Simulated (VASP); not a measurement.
# Li16H3C in VASP: a series of runs

The runs below take Li16H3C through single point, with PBE+D3(BJ).

All numbers are computed with VASP 6.6.1; they aren't measurements. Logs are shortened: lines on timing, memory, paths and dates and some standing lists are left out, and cuts for length are marked.

### 1 The cell of the first run

The cell holds a slab with vacuum, 20 atoms: a = 6.980 Å, b = 6.045 Å, c = 18.403 Å, α = 90.00°, β = 90.00°, γ = 54.74°.

### 2 Single point, PBE+D3(BJ)

Input file INCAR:

```
ALGO     = Normal         # electronic algorithm
EDIFF    = 1E-6           # SCF threshold, eV
ENCUT    = 520            # plane-wave cutoff, eV
GGA      = PE             # functional
ISIF     = 2              # what is computed and relaxed
ISMEAR   = 0              # smearing method
IVDW     = 12             # dispersion correction
LASPH    = True           # aspherical terms in the spheres
LCHARG   = False          # write CHGCAR
LREAL    = Auto         
LWAVE    = False          # write WAVECAR
NBANDS   = 44             # bands
NELM     = 80             # most SCF steps
PREC     = Accurate       # precision mode
SIGMA    = 0.05           # smearing width, eV
```

Input file KPOINTS:

```
k-points
0
Gamma
  3 3 1
```

Input file POSCAR:

```
Li16H3C
1.0
    6.9800000000      0.0000000000      0.0000000000
    3.4900000000      4.9356050000      0.0000000000
    0.0000000000      0.0000000000     18.4034080000
Li C H
16 1 3
Direct
   -0.2500000507      0.5000001013      0.0543377618
    0.2499999493      0.5000001013      0.0543377618
   -0.2500000000      1.0000000000      0.0543377618
    0.2500000000      1.0000000000      0.0543377618
    0.0174193810     -0.0342588193      0.1774872350
    0.5422347917     -0.0914870619      0.1701625047
    0.0441910629      0.4483109973      0.1799592228
    0.5062083806      0.4381795140      0.1777055641
   -0.2431475994      0.4663533650      0.2938344898
    0.2301281108      0.5423142654      0.3039104496
   -0.2836118033      1.0098751825      0.2924260550
    0.2700275260      1.0101397904      0.2924420303
    0.0069855522     -0.0142361473      0.4100807307
    0.4244039880      0.1327602189      0.4148328397
   -0.0757007300      0.5711857006      0.4086618087
    0.4866455560      0.5538186301      0.4141090063
    0.2022425259      0.5542619395      0.4670505050
    0.1742838831      0.3934342396      0.4811570227
    0.3450001083      0.5040310154      0.5053037459
    0.0447731977      0.7329117707      0.4936634019
```

Potentials or basis: VASP PAW PBE potentials, release 64 (Li_sv, C, H).

Run with:

```
cat potpaw_PBE.64/Li_sv/POTCAR potpaw_PBE.64/C/POTCAR potpaw_PBE.64/H/POTCAR > POTCAR
mpirun -np 1 vasp_std > vasp.out
```

OUTCAR:

```text
EDIFF = 1E-6
   ENCUT = 520
   GGA = PE
   ISIF = 2
   ISMEAR = 0
   IVDW = 12
   LASPH = True
   LREAL = Auto
   NELM = 80
   PREC = Accurate
 IVDW          = 12

 ion  position               nearest neighbor table
   1  0.750  0.500  0.054-
   2  0.250  0.500  0.054-
   3  0.750  0.000  0.054-
   4  0.250  0.000  0.054-
   5  0.017  0.966  0.177-
   6  0.542  0.909  0.170-
   7  0.044  0.448  0.180-
   8  0.506  0.438  0.178-
   9  0.757  0.466  0.294-
  10  0.230  0.542  0.304-
  11  0.716  0.010  0.292-
  12  0.270  0.010  0.292-
  13  0.007  0.986  0.410-
  14  0.424  0.133  0.415-  17 2.29
  15  0.924  0.571  0.409-  17 2.17
  16  0.487  0.554  0.414-  17 2.21
  17  0.202  0.554  0.467-  19 1.11  20 1.12  18 1.13  15 2.17  16 2.21  14 2.29
  18  0.174  0.393  0.481-  17 1.13
  19  0.345  0.504  0.505-  17 1.11
  20  0.045  0.733  0.494-  17 1.12

  LATTYP: Found a base centered orthorhombic cell.
 ALAT       =     6.9800000000
 B/A-ratio  =     1.4142134670
 C/A-ratio  =     2.6365914040

  Lattice vectors:

 A1 = (   3.4900000000,  -4.9356050000,   0.0000000000)
 A2 = (   3.4900000000,   4.9356050000,   0.0000000000)
 A3 = (   0.0000000000,   0.0000000000,  18.4034080000)

Analysis of symmetry for initial positions (statically):
=====================================================================
 Subroutine PRICEL returns:
 Original cell was already a primitive cell.

 Routine SETGRP: Setting up the symmetry group for a
 base centered orthorhombic supercell.

 Subroutine GETGRP returns: Found  1 space group operations
 (whereof  1 operations were pure point group operations)
 out of a pool of  8 trial point group operations.

The static configuration has the point symmetry C_1 .

Analysis of symmetry for dynamics (positions and initial velocities):
=====================================================================
 Subroutine PRICEL returns:
 Original cell was already a primitive cell.

 Routine SETGRP: Setting up the symmetry group for a
 base centered orthorhombic supercell.

 Subroutine GETGRP returns: Found  1 space group operations
 (whereof  1 operations were pure point group operations)
 out of a pool of  8 trial point group operations.

The dynamic configuration has the point symmetry C_1 .

 Subroutine INISYM returns: Found  1 space group operations
 (whereof  1 operations are pure point group operations),
 and found     1 'primitive' translations

----------------------------------------------------------------------------------------

                                     Primitive cell

  volume of cell :     634.0070

  direct lattice vectors                    reciprocal lattice vectors
     6.980000000  0.000000000  0.000000000     0.143266476 -0.101304703  0.000000000
     3.490000000  4.935605000  0.000000000     0.000000000  0.202609407  0.000000000
     0.000000000  0.000000000 18.403408000     0.000000000  0.000000000  0.054337762

  length of vectors
     6.980000000  6.044857047 18.403408000     0.175464885  0.202609407  0.054337762

  position of ions in fractional coordinates (direct lattice)
     0.749999949  0.500000101  0.054337762
     0.249999949  0.500000101  0.054337762
     0.750000000  0.000000000  0.054337762
     0.250000000  0.000000000  0.054337762
     0.017419381  0.965741181  0.177487235
     0.542234792  0.908512938  0.170162505
[... 12 lines left out ...]
     0.345000108  0.504031015  0.505303746
     0.044773198  0.732911771  0.493663402

  ion indices of the primitive-cell ions
   primitive index   ion index
                 1           1
                 2           2
                 3           3
                 4           4
                 5           5
                 6           6
[... 12 lines left out ...]
                19          19
                20          20

----------------------------------------------------------------------------------------

 KPOINTS: k-points

Automatic generation of k-mesh.
 Grid dimensions read from file:
 generate k-points for:    3    3    1

 Generating k-lattice:

  Cartesian coordinates                     Fractional coordinates (reciprocal lattice)
     0.047755492 -0.033768234  0.000000000     0.333333333  0.000000000  0.000000000
     0.000000000  0.067536469  0.000000000     0.000000000  0.333333333  0.000000000
     0.000000000  0.000000000  0.054337762     0.000000000  0.000000000  1.000000000

  Length of vectors
     0.058488295  0.067536469  0.054337762

  Shift w.r.t. Gamma in fractional coordinates (k-lattice)
     0.000000000  0.000000000  0.000000000

 Subroutine IBZKPT returns following result:
 ===========================================

 Found      5 irreducible k-points:

 Following reciprocal coordinates:
            Coordinates               Weight
  0.000000  0.000000  0.000000      1.000000
  0.333333  0.000000  0.000000      2.000000
  0.333333  0.333333  0.000000      2.000000
  0.000000  0.333333  0.000000      2.000000
 -0.333333  0.333333  0.000000      2.000000
   k-points           NKPTS =      5   k-points in BZ     NKDIM =      5   number of bands    NBANDS=     44
   number of dos      NEDOS =    301   number of ions     NIONS =     20
   total plane-waves  NPLWV = 362880
   dimension x,y,z NGX =    54 NGY =   48 NGZ =  140
   dimension x,y,z NGXF=   108 NGYF=   96 NGZF=  280
   ions per type =              16   1   3
   NGX,Y,Z   is equivalent  to a cutoff of  12.86, 13.20, 12.65 a.u.
   NGXF,Y,Z  is equivalent  to a cutoff of  25.72, 26.40, 25.29 a.u.
 SYSTEM =  unknown system
   PREC   = accura    normal or accurate (medium, high low for compatibility)
   ISTART =      0    job   : 0-new  1-cont  2-samecut
   ICHARG =      2    charge: 1-file 2-atom 10-const
   ISPIN  =      1    spin polarized calculation?
   LNONCOLLINEAR =      F non collinear calculations
   LSORBIT =      F    spin-orbit coupling
   LASPH  =      T    aspherical Exc in radial PAW
   ENCUT  =  520.0 eV  38.22 Ry    6.18 a.u.  12.98 11.24 34.22*2*pi/ulx,y,z
   NELM   =     80;   NELMIN=  2; NELMDL= -5     # of ELM steps
   EDIFF  = 0.1E-05   stopping-criterion for ELM
   LREAL  =      T    real-space projection
   EDIFFG = 0.1E-04   stopping-criterion for IOM
   NSW    =      0    number of steps for IOM
   IBRION =     -1    ionic relax: 0-MD 1-quasi-New 2-CG
   NFREE  =      0    steps in history (QN), initial steepest desc. (CG)
   ISIF   =      2    stress and relaxation
   ISYM   =      2    0-nonsym 1-usesym 2-fastsym
   POTIM  = 0.5000    time-step for ionic-motion
   TEBEG  =    0.0;   TEEND  =   0.0 temperature during run
   PSTRESS=    0.0 pullay stress
   NELECT =      55.0000    total number of electrons
   NUPDOWN=      -1.0000    fix difference up-down
   EMIN   =  10.00;   EMAX   =-10.00  energy-range for DOS
   EFERMI =   0.00;   METHOD = LEGACY
   ISMEAR =     0;   SIGMA  =   0.05  broadening in eV -4-tet -1-fermi 0-gaus
   EFERMI_NEDOS =   21; number of points for ismear=-14 and -15
   IALGO  =     38    algorithm
   IMIX   =      4    mixing-type and parameters
     AMIX     =   0.40;   BMIX     =  1.00
     AMIX_MAG =   1.60;   BMIX_MAG =  1.00
  volume/ion in A,a.u.               =      31.70       213.92
  Fermi-wavevector in a.u.,A,eV,Ry     =   0.724710  1.369504  7.145846  0.525205
  Thomas-Fermi vector in A             =   1.815248
   LORBIT       =      0    0 simple, 1 ext, 2 COOP (PROOUT), +10 PAW based schemes
   GGA     = PE    functional components
   LHFCALC =     F    Hartree Fock is set to
   AEXX    =    0.0000 exact exchange contribution
   IVDW    =    12    specifies the selected vdW correction
   LEPSILON=     F    determine dielectric tensor
   LRPA    =     F    only Hartree local field effects (RPA)
 non-spin polarized calculation
 Gauss-broadening in eV      SIGMA  =   0.05
  energy-cutoff  :      520.00
  volume of cell :      634.01
 maximum number of plane-waves:     17087
 NGX is ok and might be reduce to    54
   NGX = 25   NGY = 23   NGZ = 69

 number of electron      54.9999979 magnetization

 Free energy of the ion-electron system (eV)
  ---------------------------------------------------
  ext. energy  EPLUGINS =         0.00000000
  ---------------------------------------------------
  free energy    TOTEN  =       -48.35501776 eV

  energy without entropy =      -48.33970175  energy(sigma->0) =      -48.34735976

 E-fermi :  -0.8278     XC(G=0):  -4.5840

 val. band max:       -0.8339989938   @ k =   0.0000   0.3333   0.0000
 cond. band min:      -0.7773346045   @ k =   0.3333   0.3333   0.0000
 fundamental gap:      0.0566643892
 Fermi energy:        -0.8277539379

 k-point     1 :       0.0000    0.0000    0.0000
  band No.  band energies     occupation
      1     -47.9281      2.00000
      2     -47.9073      2.00000
      3     -47.8803      2.00000
      4     -47.7921      2.00000
      5     -47.7795      2.00000
      6     -47.7689      2.00000
[... 31 lines left out ...]
     38       2.1365      0.00000
     39       2.3850      0.00000

 k-point     2 :       0.3333    0.0000    0.0000
  band No.  band energies     occupation
      1     -47.9280      2.00000
      2     -47.9069      2.00000
      3     -47.8806      2.00000
      4     -47.7919      2.00000
      5     -47.7796      2.00000
      6     -47.7688      2.00000
[... 31 lines left out ...]
     38       2.1064      0.00000
     39       2.4078      0.00000

 k-point     3 :       0.3333    0.3333    0.0000
  band No.  band energies     occupation
      1     -47.9280      2.00000
      2     -47.9072      2.00000
      3     -47.8803      2.00000
      4     -47.7922      2.00000
      5     -47.7793      2.00000
      6     -47.7690      2.00000
[... 31 lines left out ...]
     38       2.0915      0.00000
     39       2.3921      0.00000

 k-point     4 :       0.0000    0.3333    0.0000
  band No.  band energies     occupation
      1     -47.9280      2.00000
      2     -47.9069      2.00000
      3     -47.8806      2.00000
      4     -47.7920      2.00000
      5     -47.7794      2.00000
      6     -47.7689      2.00000
[... 31 lines left out ...]
     38       2.2024      0.00000
     39       2.4319      0.00000

 k-point     5 :      -0.3333    0.3333    0.0000
  band No.  band energies     occupation
      1     -47.9280      2.00000
      2     -47.9069      2.00000
      3     -47.8806      2.00000
      4     -47.7920      2.00000
      5     -47.7794      2.00000
      6     -47.7689      2.00000
[... 31 lines left out ...]
     38       1.6758      0.00000
     39       1.9356      0.00000
 [bands above 39 left out]

------------------------ aborting loop because EDIFF is reached ----------------------------------------

 Edisp (eV)   -2.42165

 E8    (eV) :    -1.0155

  FORCE on cell =-STRESS in cart. coord.  units (eV):
  Direction    XX          YY          ZZ          XY          YZ          ZX
  --------------------------------------------------------------------------------------
  -------------------------------------------------------------------------------------
  Total      -2.05058    -3.09451     0.48313    -0.10867     0.33206     0.39575
  in kB      -5.18196    -7.82004     1.22089    -0.27462     0.83913     1.00008
  external pressure =       -3.93 kB  Pullay stress =        0.00 kB

 VOLUME and BASIS-vectors are now :
 -----------------------------------------------------------------------------
  energy-cutoff  :      520.00
  volume of cell :      634.01
      direct lattice vectors                 reciprocal lattice vectors
     6.980000000  0.000000000  0.000000000     0.143266476 -0.101304703  0.000000000
     3.490000000  4.935605000  0.000000000     0.000000000  0.202609407  0.000000000
     0.000000000  0.000000000 18.403408000     0.000000000  0.000000000  0.054337762

 POSITION                                       TOTAL-FORCE (eV/Angst)
 -----------------------------------------------------------------------------------
      6.98000      2.46780      1.00000        -0.004039     -0.051870      0.061069
      3.49000      2.46780      1.00000        -0.020721     -0.011221     -0.079977
      5.23500      0.00000      1.00000         0.006923      0.025846     -0.017095
      1.74500      0.00000      1.00000        -0.014135      0.024736     -0.023702
      3.49202      4.76652      3.26637        -0.001661     -0.008482     -0.004070
      6.95551      4.48406      3.13157        -0.001729      0.007232     -0.003834
[... 12 lines left out ...]
      4.16717      2.48770      9.29931         0.041997      0.029872      0.047536
      2.87038      3.61736      9.08509        -0.000408      0.043112      0.039796
 -----------------------------------------------------------------------------------
    total drift:                                0.001134      0.000889     -0.009474

  FREE ENERGIE OF THE ION-ELECTRON SYSTEM (eV)
  ---------------------------------------------------
  free  energy   TOTEN  =       -50.7766656651 eV

  energy  without entropy=      -50.7613496545  energy(sigma->0) =      -50.76900766
```

Run time: 4.5 min. Hardware: 1 thread of Intel Xeon 6975P-C (Granite Rapids), shared host; peak memory 0.71 GiB.

Results:

- Free energy: -50.7767 eV
- Largest force: 0.083 eV/Å
- Band gap on the k mesh: zero (an odd number of electrons rules out a gap without spin polarisation)
- Dispersion energy per atom: -0.121 eV

Forces on the atoms (eV/Å):
```
Li  -0.004 -0.052  0.061
Li  -0.021 -0.011 -0.080
Li   0.007  0.026 -0.017
Li  -0.014  0.025 -0.024
Li  -0.002 -0.008 -0.004
Li  -0.002  0.007 -0.004
Li  -0.005 -0.002 -0.010
Li   0.007 -0.003  0.000
Li  -0.002 -0.016 -0.003
Li  -0.012 -0.014 -0.047
Li  -0.008 -0.011 -0.008
Li  -0.001 -0.006 -0.008
Li  -0.037 -0.014 -0.020
Li  -0.002  0.017 -0.012
Li   0.019 -0.016  0.008
Li  -0.013 -0.004 -0.006
C    0.001 -0.016  0.030
H    0.047  0.025  0.054
H    0.042  0.030  0.048
H    0.000  0.043  0.040
```

Levels at points of the mesh, in eV from the Fermi level:
```
           k point  band 24  band 25  band 26  band 27  band 28  band 29  band 30  band 31
(0.00, 0.00, 0.00)    -0.23    -0.23    -0.12    -0.09     0.11     0.20     0.22     0.25
```

Caveat: the k points lie up to 0.37 Å⁻¹ apart, too coarse for converged energies and pressures of a metal; the cutoff is under 1.25 times the usual one of these potentials, so pressure, stress and relaxed cells hold a basis-set (Pulay) error; there is no dipole correction, which matters where the two faces differ.

(Continued in part 2 of 2.)

The gap in the log of VASP goes by the Fermi energy; the results here count the filled bands.